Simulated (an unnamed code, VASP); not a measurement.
# Cross-check of Ir between VASP and the unnamed code

Aim: how closely do two programs agree when they are given the same cell, functional and k mesh? Of the first pair: The structure shown is the start of the unnamed-code relaxation below; VASP solves that cell, so the two are compared at the walk's first step.

Method: plane waves, with VASP 6.6.1 beside it; LDA, in the unnamed code.

### Step 1. Set-up

The cell holds 3 atoms: 3 Ir. Its edges and angles: a = 2.715 Å, b = 2.715 Å, c = 31.480 Å, α = 90.0°, β = 90.0°, γ = 90.0°. It derives from Ir. Vacuum lies along c. The height across the vacuum is the one that the program set for its solve, not the one typed.

As a file:

```cif
data_structure
_symmetry_space_group_name_H-M 'P 1'
_symmetry_Int_Tables_number 1
_cell_length_a 2.7153
_cell_length_b 2.7153
_cell_length_c 31.4800
_cell_angle_alpha 90.000
_cell_angle_beta 90.000
_cell_angle_gamma 90.000
_cell_volume 232.10
loop_
_atom_site_label
_atom_site_type_symbol
_atom_site_fract_x
_atom_site_fract_y
_atom_site_fract_z
_atom_site_occupancy
Ir1 Ir 0.00000 0.00000 0.20648 1
Ir2 Ir 0.50000 0.50000 0.26747 1
Ir3 Ir 0.00000 0.00000 0.32846 1
```

### Step 2. The unnamed code: relaxation, LDA

The unnamed code runs on its PAW soft_1 files.

The two programs are compared at the cell with which this relaxation starts, whose forces are those of its first step.

input.yaml reads:

```yaml
crystal:
  lattice:
    - [1.92, 1.92, 0.0]
    - [-1.92, 1.92, 0.0]
    - [0.0, 0.0, 16.84]
  atoms:
    - { symbol: Ir, position: [0.0, 0.0, 0.385986] }
    - { symbol: Ir, position: [0.5, 0.5, 0.5] }
    - { symbol: Ir, position: [0.0, 0.0, 0.614014] }
  periodic: [true, true, false]
kpoints:
  mp_grid: { grid: [8, 8, 1] }
hamiltonian:
  xc: lda
  pseudopotentials: { kind: paw, paw: { folder: soft_1 }, xc_functional: pbe }
scf:
  occupations: { method: gaussian, width: 0.1 }
output:
  forces: true
  stress: true
  eigenvalues: true
relax:
  adjacent_minimum: "off"
  f_tol: 0.05
  max_steps: 80
  cell: { stress_2d_tol: 0.02 }
```

On the command line:

```sh
> dft run input.yaml --threads 4 --pin off --max-ram 16384MiB --backend cpu --events-out ev --progress --plain --runs-dir out
```

Numbers of over 12 decimals in the logs are rounded to 6 here.

Output:

```text
Warning: crystal.periodic: the lattice vector that does not repeat stood 0.000° off the slab's normal, 16.840 Å along it as the deck builds it. The run solves the slab on a vector along the normal, 31.480 Å long, with every atom where it was (on the deck's vector they left 13.00 Å outside them, and the widest stretch free of ions among them is 1.92 Å). A fractional position that the run reports is one of the run's ce [...]
The last accepted step is kept in <dir> (removed where the run ends without a failure and the disk answers)
crystal.periodic: the lattice vector that does not repeat stood 0.000° off the slab's normal, 16.840 Å along it as the deck builds it. The run solves the slab on a vector along the normal, 31.480 Å long, with every atom where it was (on the deck's vector they left 13.00 Å outside them, and the widest stretch free of ions among them is 1.92 Å). A fractional position that the run reports is one of the run's cell, which [...]
Engine: dft, aarch64-unknown-linux-gnu
Pseudopotentials: kind: paw
Pseudopotential: Ir, paw, valence charge 17, recommended cutoff 420 eV (normal), soft_1/Ir.paw
Functional definition: SPW92
  exchange = slater_x
  correlation = pw_c
Crystal: 3 atoms, lattice volume = 232.096 Å³
Basis set: ecut = 420 eV, 4597 PW (Γ)
Bands: 31, of which v1, the nominal top of the filled ones, is band 26 counted from 1 (25 counted from 0)
Symmetry: 16 space group operations
Space group: P4/mmm (ITA 123), of the structure as read, at distance tolerance 6.1e-5 Å
k-points: 15 of 64
Non-local potential: Ir, projectors of the file, l = 0: 3, l = 1: 2, l = 2: 2, l = 3: 1
PAW form: soft (Blöchl's): semilocal exchange-correlation on the pseudo side does not see the compensation charge
PAW frozen core: Ir, regenerated for the run's functional, and the local potential with it (the file was generated under x = pbe(κ = 0.804, μ = 0.219515), c = pbe(β = 0.066725))
PAW one-centre angular grid: Ir, 590 points (default); XC on 64 Gauss nodes
Initial density: superposition of atomic densities (neutral atoms: chi_scale 0, normalization atom)
Initial wavefunctions: pseudopotential atomic-orbital guess
Functional: x = slater, c = lda
SCF iter   1: F=—  HF=-34990.738113 eV  |F-HF|=—  |Δ(HF+E_count)|=         —  Δρ=2.03e-2  dr2=1.72e0  ethr=3.10e-3  ⟨swp⟩=16.1  Hψ=3830  notcnv=0
preconditioner: auto → LDOS  [metal: Δε(μ)=0.027 eV  Ē_g=6.059 eV  σ=0.100 eV  W_gap=0.15  n_scr=20 (ndim 8)  ℏωp=12.7 eV  f_vac=0.745  D(μ)=4.83/eV (n_scr^D=18)  β→1.0]
SCF iter   2: F=—  HF=-34990.830507 eV  |F-HF|=—  |Δ(HF+E_count)|=   9.24e-2  Δρ=2.24e-2  dr2=2.12e0  ethr=3.10e-3  ⟨swp⟩=4.1  Hψ=1351  notcnv=0  defer=9
SCF iter   3: F=—  HF=-34990.267033 eV  |F-HF|=—  |Δ(HF+E_count)|=   5.63e-1  Δρ=4.06e-3  dr2=2.96e-2  ethr=3.10e-3  ⟨swp⟩=3.0  Hψ=1034  notcnv=0  defer=10
SCF iter   4: F=—  HF=-34990.280245 eV  |F-HF|=—  |Δ(HF+E_count)|=   1.32e-2  Δρ=2.74e-3  dr2=1.46e-2  ethr=5.81e-5  ⟨swp⟩=3.5  Hψ=1250  notcnv=0  defer=12
[...]
Crystal: 3 atoms, lattice volume = 218.020 Å³
iter 1 solved again at ethr=6.99e-8 eV; its pass at ethr=3.10e-3 eV (dr2=3.57e-5 eV) is discarded
SCF iter   1: F=—  HF=-34990.619017 eV  |F-HF|=—  |Δ(HF+E_count)|=         —  Δρ=1.04e-4  dr2=2.89e-5  ethr=6.99e-8  ⟨swp⟩=5.3  Hψ=3375  notcnv=0
preconditioner: auto → LDOS  [insulator: Δε(μ)=0.157 eV  Ē_g=6.539 eV  σ=0.100 eV  W_gap=0.54  n_scr=20 (ndim 8)  ℏωp=13.1 eV  f_vac=0.751  D(μ)=4.14/eV (n_scr^D=18)  ε∞_Penn≈5.0  β→1.0]
SCF iter   2: F=—  HF=-34990.619020 eV  |F-HF|=—  |Δ(HF+E_count)|=   2.71e-6  Δρ=7.05e-5  dr2=2.28e-5  ethr=5.68e-8  ⟨swp⟩=3.2  Hψ=1003  notcnv=0
SCF iter   3: F=—  HF=-34990.619009 eV  |F-HF|=—  |Δ(HF+E_count)|=   1.05e-5  Δρ=1.52e-5  dr2=6.74e-7  ethr=4.48e-8  ⟨swp⟩=3.0  Hψ=905  notcnv=0
SCF iter   4: F=—  HF=-34990.618995 eV  |F-HF|=—  |Δ(HF+E_count)|=   1.44e-5  Δρ=5.65e-6  dr2=5.29e-8  ethr=1.32e-9  ⟨swp⟩=3.5  Hψ=1060  notcnv=0
SCF iter   5: F=-34990.618995 eV  HF=-34990.618995 eV  |F-HF|=9.53e-9  |Δ(HF+E_count)|=   4.04e-8  Δρ=1.71e-6  dr2=9.73e-9  ethr=2.56e-11  ⟨swp⟩=13.5  Hψ=3125  notcnv=0
SCF 5 converged in 5 iterations: F = -34990.618995 eV  dr2 = 9.73e-9
relax step   5: F+E_penalty+E_count = -34990.61899479 eV  Δ(F+E_penalty+E_count) = -1.647e-4 eV  max|allowed force component| = 1.125e-2 eV/Å  Δτ_max = 0.0027 Å  P = -0.031 N/m  Ω = 218.020 Å³  energy of the carried Pulay correction = +8.515e-4 eV  fix = [c, alpha, beta]  reactions: c +0.000 N/m  (5 SCF iters, dr2 threshold 1.30e-8 eV, accepted)
[...]
relax step   6: F+E_penalty+E_count = -34990.61901685 eV  Δ(F+E_penalty+E_count) = -2.206e-5 eV  max|allowed force component| = 3.449e-5 eV/Å  Δτ_max = 0.0012 Å  P = -0.001 N/m  Ω = 217.928 Å³  energy of the carried Pulay correction = +8.573e-4 eV  fix = [c, alpha, beta]  reactions: c +0.000 N/m  (7 SCF iters, dr2 threshold 1.24e-9 eV, accepted)
[...]
relax step   7: F+E_penalty+E_count = -34990.61798480 eV  Δ(F+E_penalty+E_count) = +1.032e-3 eV  max|allowed force component| = 3.460e-4 eV/Å  Δτ_max = 0.0000 Å  P = +0.009 N/m  Ω = 217.928 Å³  fix = [c, alpha, beta]  reactions: c +0.000 N/m  stress off target by 8.61e-3 N/m on what of the cell is left free  SCF on the basis re-selected at this cell (its energy is not comparable with the rows above)  (8 SCF iters)
basis re-selected at this cell: Δ(F+E_penalty+E_count) = +1.032e-3 eV, ΔP = +0.009 N/m vs the last step (what re-selecting the basis moved, of the pressure what is left beyond the Pulay correction that the steps carried, after the strain that the cell walked since its last selection, with what the two solves' SCF thresholds leave and, on support functions, any second-order correction that the steps lacked; it is no measure of the basis error at this ecutwfc). The dense FFT grid was sized anew with the basis: this SCF ran on 18×18×216 points, the steps before it on 20×20×216, so part of this shift can come from that change (see relax.cell in the input reference). [rest of the remark cut]
SCF converged after 8 iterations
Free energy (F): -34990.617985 eV
Harris-Foulkes:  -34990.617985 eV  (|F-HF|=1.46e-10)
Internal energy: -34990.597389 eV  (E = F + TS)
E sigma→0 (E₀):  -34990.607687 eV
Entropy (-TS):   -0.020595 eV (-6.865 meV/atom)
Fermi energy:    -5.807131 eV
--- Per-component energies (eV) ---
  E_band       = -1846.568241
  E_kinetic    = 1624.164941
  E_local      = -208915.329877  (includes V_loc(G=0)·N_el)
  E_nonlocal   = 592.987757
  E_hartree    = 103240.498849
  E_xc         = -686.045616
  E_vxc        = -768.213251  (∫ρ·V_xc dr)
  E_paw        = -26983.425210  (= ΣΔE_a)
  E_vpaw       = -861.176641  (= ΣTr[D̂ρ^β])
  E_aug_tail   = 0.001003  (compensation charges beyond the density's cutoff)
  E_ewald      = 96135.315714
  E_core_change = 1.235049  (= ΣΔE_core)
  E_smearing   = -0.020595  (= −TS)
  E_closure    = 0.000000  (closes the sum)
  Σ components = -34990.617985   (vs F -34990.617985, Δ=0.00e0)
--- Forces (eV/Å), atoms counted from 1 ---
  atom   1  Ir     0.00000000     0.00000000    -0.00034603
  atom   2  Ir     0.00000000     0.00000000     0.00000000
  atom   3  Ir     0.00000000     0.00000000     0.00034603
  max |Σ_I F_I| component: 7.28e-23 eV/Å
--- 2D stress c σ (N/m, compression-positive) ---
        0.008610       0.000000       0.000000
        0.000000       0.008610       0.000000
        0.000000       0.000000       0.000000
  P = ½ c Tr σ = 0.0086 N/m
--- Band table (eV; the first three rows and the last of 15) ---
  k-point 0: bands = [... 22 lower, -6.7010, -6.7010, -6.5932, -6.4628, -5.1250, -4.5923, -4.5923, -4.5619, ... 1 higher]
  k-point 1: bands = [... 22 lower, -7.4467, -7.3860, -6.3621, -6.1231, -5.7062, -5.1688, -4.9163, -4.3848, ... 1 higher]
  k-point 2: bands = [... 22 lower, -8.4148, -6.8377, -6.6149, -6.5478, -6.3750, -5.1056, -4.4820, -3.7175, ... 1 higher]
  k-point 14: bands = [... 22 lower, -5.7584, -5.2239, -3.9986, -3.2140, -3.2103, -1.6093, -1.6093, 2.8382, ... 1 higher]
--- Relaxed structure (6 steps of the walk, 5 accepted, 1 SCFs on fresh bases) ---
  F+E_penalty+E_count = -34990.61798480 eV   max|allowed force component| = 3.460e-4 eV/Å   (the final SCF, on the basis selected at the relaxed cell)
  cell:  # Å, volume = 217.9277 Å³
    - [1.860475, 1.860475, 0.0]
    - [-1.860475, 1.860475, 0.0]
    - [0.0, 0.0, 31.47998304]
  atoms:
    - { symbol: Ir, position: [0, 0, 0.208080] }
    - { symbol: Ir, position: [0.5, 0.5, 0.267472] }
    - { symbol: Ir, position: [0, 0, 0.326863] }
```

The job ended after 16 s (4 threads of Arm Neoverse V1, shared host; peak memory 0.5 GiB).

### Step 3. VASP: single point, LDA, start cell, pair 1

The same cell, functional (in two slightly different forms), mesh and smearing now go to VASP, with its own data sets.

Lines of VASP's logs that name or quote its potential files are left out.

INCAR reads:

```
SYSTEM = Ir
PREC = Accurate
ENCUT = 400
EDIFF = 1E-06
NELM = 120
ISMEAR = 0
SIGMA = 0.1
LREAL = .FALSE.
ALGO = Normal
GGA = CA
NBANDS = 19
LASPH = .TRUE.
LORBIT = 11
LWAVE = .FALSE.
LCHARG = .FALSE.
ISIF = 2
LDIPOL = .TRUE.
IDIPOL = 3
DIPOL = 0.5 0.5 0.267
LVHAR = .TRUE.
GGA_COMPAT = .FALSE.
NELMDL = -8
KPAR = 2
```

POSCAR reads:

```
Ir
1.0
    1.9200000000      1.9200000000      0.0000000000
   -1.9200000000      1.9200000000      0.0000000000
    0.0000000000      0.0000000000     31.4799830000
Ir
3
Direct
    0.0000000000      0.0000000000      0.2064805435
    0.5000000000      0.5000000000      0.2674715549
    0.0000000000      0.0000000000      0.3284625662
```

KPOINTS reads:

```
Automatic mesh
0
Gamma
8 8 1
0 0 0
```

The projector-augmented-wave data sets are Ir (LDA family, release 64).

On the command line:

```sh
> mpirun -np 2 vasp_std
```

Output:

```text
[banner, memory and clock lines left out]
running    2 mpi-ranks, on    1 nodes
 distrk:  each k-point on    1 cores,    2 groups
 distr:  one band on    1 cores,    1 groups

 POSCAR found type information on POSCAR Ir
 POSCAR found :  1 types and       3 ions
 LDA part: xc-table for (Slater(with rela. corr.)+CA(PZ))
 , standard interpolation
 POSCAR, INCAR and KPOINTS ok, starting setup
 FFT: planning ... GRIDC
 FFT: planning ... GRID_SOFT
 FFT: planning ... GRID
 WAVECAR not read
 entering main loop
       N       E                     dE             d eps       ncg     rms          rms(c)
DAV:   1     0.204019482968E+03    0.20402E+03   -0.83915E+03   570   0.877E+02
DAV:   2    -0.868287173931E+01   -0.21270E+03   -0.19491E+03   693   0.296E+02
DAV:   3    -0.284588635568E+02   -0.19776E+02   -0.18355E+02   744   0.825E+01
DAV:   4    -0.294012150074E+02   -0.94235E+00   -0.85109E+00   708   0.202E+01
DAV:   5    -0.294453946042E+02   -0.44180E-01   -0.42747E-01   775   0.326E+00
DAV:   6    -0.294466994352E+02   -0.13048E-02   -0.13027E-02   796   0.483E-01
DAV:   7    -0.294467220567E+02   -0.22622E-04   -0.22621E-04   769   0.560E-02
DAV:   8    -0.294467230282E+02   -0.97142E-06   -0.97111E-06   711   0.909E-03    0.213E+01
DAV:   9    -0.279650146060E+02    0.14817E+01   -0.43092E+00   698   0.221E+01    0.960E+00
DAV:  10    -0.296147331673E+02   -0.16497E+01   -0.12778E+01   823   0.360E+01    0.105E+01
DAV:  11    -0.276811817682E+02    0.19336E+01   -0.95587E+00   823   0.283E+01    0.161E+00
DAV:  12    -0.276606332998E+02    0.20548E-01   -0.18204E-01   639   0.404E+00    0.358E-01
DAV:  13    -0.276588014426E+02    0.18319E-02   -0.18831E-02   867   0.120E+00    0.170E-01
DAV:  14    -0.276586434059E+02    0.15804E-03   -0.10168E-03   685   0.393E-01    0.757E-02
DAV:  15    -0.276585753992E+02    0.68007E-04   -0.19166E-04   896   0.131E-01    0.222E-02
DAV:  16    -0.276585726736E+02    0.27256E-05   -0.21358E-05   628   0.551E-02    0.882E-03
DAV:  17    -0.276585752894E+02   -0.26159E-05   -0.26107E-06   449   0.157E-02    0.229E-03
DAV:  18    -0.276585790192E+02   -0.37298E-05   -0.14236E-06   447   0.683E-03    0.184E-03
DAV:  19    -0.276585818999E+02   -0.28807E-05   -0.26465E-07   373   0.457E-03    0.966E-04
DAV:  20    -0.276585860986E+02   -0.41987E-05   -0.10189E-06   398   0.438E-03    0.885E-04
DAV:  21    -0.276585870750E+02   -0.97636E-06   -0.76934E-08   348   0.173E-03
   1 F= -.27658587E+02 E0= -.27646333E+02  d E =-.245076E-01
```

From OUTCAR (step 3):

```text
ion  position               nearest neighbor table
   1  0.000  0.000  0.206-   2 2.72   2 2.72   2 2.72   2 2.72
   2  0.500  0.500  0.267-   3 2.72   3 2.72   3 2.72   3 2.72   1 2.72   1 2.72   1 2.72   1 2.72

  LATTYP: Found a simple tetragonal cell.
 ALAT       =     2.7152900398
 C/A-ratio  =    11.5935986724

 Subroutine GETGRP returns: Found 16 space group operations
 (whereof  8 operations were pure point group operations)

The static configuration has the point symmetry C_4v.
 The point group associated with its full space group is D_4h.

 Found     15 irreducible k-points:

   k-points           NKPTS =     15   k-points in BZ     NKDIM =     15   number of bands    NBANDS=     19

   dimension x,y,z NGX =    18 NGY =   18 NGZ =  210
   dimension x,y,z NGXF=    36 NGYF=   36 NGZF=  420

   ENCUT  =  400.0 eV  29.40 Ry    5.42 a.u.   4.43  4.43 51.34*2*pi/ulx,y,z

   NELECT =      27.0000    total number of electrons

 k-points in reciprocal lattice and weights: Automatic mesh
   0.00000000  0.00000000  0.00000000       0.016
   0.12500000  0.00000000  0.00000000       0.062
   0.25000000  0.00000000  0.00000000       0.062
   0.37500000  0.00000000  0.00000000       0.062
   0.50000000  0.00000000  0.00000000       0.031
   0.12500000  0.12500000  0.00000000       0.062
   0.25000000  0.12500000  0.00000000       0.125
   0.37500000  0.12500000  0.00000000       0.125
   0.50000000  0.12500000  0.00000000       0.062
[...]
0.50000000  0.37500000  0.00000000       0.062
   0.50000000  0.50000000  0.00000000       0.016

 dipolmoment           0.000000      0.000000     -0.000005 electrons x Angstroem

 average (electrostatic) potential at core
       1 -61.3616       2 -62.0920       3 -61.3616

 E-fermi :  -2.9183

 k-point     1 :       0.0000    0.0000    0.0000
  band No.  band energies     occupation
    ...
     10      -4.4237      2.00000
     11      -3.7112      2.00000
     12      -3.7112      2.00000
     13      -3.5611      2.00000
     14      -3.4414      2.00000
     15      -2.3775      0.00000
     16      -1.9061      0.00000
     17      -1.9061      0.00000
     18      -1.8944      0.00000
     19      -1.2953      0.00000

 k-point     2 :       0.1250    0.0000    0.0000
  band No.  band energies     occupation
    ...
     10      -4.8751      2.00000
     11      -4.3835      2.00000
     12      -4.2605      2.00000
     13      -3.3183      2.00000
     14      -3.2285      1.99999
     15      -2.8633      0.43688
     16      -2.2246      0.00000
     17      -2.1867      0.00000
     18      -1.7336      0.00000
     19       0.4136      0.00000

 k-point     3 :       0.2500    0.0000    0.0000
  band No.  band energies     occupation
    ...
     11      -5.2212      2.00000
     12      -3.7992      2.00000
     13      -3.5733      2.00000
     14      -3.5651      2.00000
     15      -3.4278      2.00000
     16      -2.3411      0.00000
     17      -1.8116      0.00000
     18      -0.8832      0.00000
     19       2.2439      0.00000

  Total       -7.3881199     -7.3881199     -5.3041528      0.0000000     -0.0000000     -0.0000000
  in kB      -51.0008690    -51.0008690    -36.6150531      0.0000000     -0.0000000     -0.0000000
  external PRESSURE =     -46.2055970 kB  Pullay stress =       0.0000000 kB

  energy-cutoff  :      400.00
  volume of cell :      232.10
      direct lattice vectors                 reciprocal lattice vectors
     1.920000000  1.920000000  0.000000000     0.260416667  0.260416667  0.000000000
    -1.920000000  1.920000000  0.000000000    -0.260416667  0.260416667  0.000000000
     0.000000000  0.000000000 31.479983000     0.000000000  0.000000000  0.031766218

 POSITION                                       TOTAL-FORCE (eV/Angst)
 -----------------------------------------------------------------------------------
      0.00000      0.00000      6.50000         0.000000     -0.000000      1.381243
      0.00000      1.92000      8.42000        -0.000000      0.000000     -0.000000
      0.00000      0.00000     10.34000         0.000000     -0.000000     -1.381243
 -----------------------------------------------------------------------------------
    total drift:                               -0.000000      0.000000     -0.000096

  FREE ENERGIE OF THE ION-ELECTRON SYSTEM (eV)
  ---------------------------------------------------
  free  energy   TOTEN  =       -27.6585870750 eV

  energy  without entropy=      -27.6340794412  energy(sigma->0) =      -27.64633326

 vacuum level on the upper side and lower side of the slab         2.927         2.927

 total charge
# of ion       s       p       d       tot
------------------------------------------
    1        0.648   0.493   6.937   8.077
    2        0.661   0.707   6.958   8.326
    3        0.648   0.493   6.937   8.077
--------------------------------------------------
tot          1.957   1.693  20.831  24.481

[... 3 further parts left out ...]
```

The run ends at a pressure of -4.62 GPa, with forces up to 1.4 eV/Å.

### Step 4. Comparison

Known differences besides the potentials themselves: the two LDA forms differ slightly; the unnamed code cuts the interaction across the vacuum, VASP repeats the sheet with a dipole correction (LDIPOL); the data sets hold 51 valence electrons in the unnamed code (on its PAW soft_1 files) and 27 in VASP; the cutoff is 420 eV in the unnamed code and 400 eV in VASP; VASP's log shows a relativistic correction to its local exchange, the unnamed code's none. Total energies have different zeros and are not compared.

Forces (eV/Å; atoms numbered as in POSCAR):

```csv
atom,"unnamed code x, y, z","VASP x, y, z"
Ir1,"0.000, 0.000, 1.499","0.000, 0.000, 1.381"
Ir2,"0.000, 0.000, 0.000","0.000, 0.000, 0.000"
Ir3,"0.000, 0.000, -1.499","0.000, 0.000, -1.381"
```

The forces differ by 55 meV/Å r.m.s., which is 8.5 % of the r.m.s. force of 0.651 eV/Å (both taken over all components). Where the cell holds vacuum, a pressure given here is an average over it and none of the material.

### Step 5. The unnamed code: relaxation, LDA

This run makes the geometry at which the two programs are then compared.

The structure compared here is the end of the unnamed-code relaxation.

This is the run of step 2 again, met here at its other cell.

(Part 1 of 2 ends here.)

[Lines on the potential files, build, host, timing and source positions are cut from VASP's logs without a mark.]

[Logs are printed without paths, hosts, clocks, repeated set-up lines and the standing remarks that a program may print on its own settings, such as how far it seeks lower states.]

[Hosts, paths, dates, database ids (printed as entryN), source tags and the programs' standing remarks are cut or masked in the printed files.]

[VASP runs that did not converge can be left out without a line of their own.]
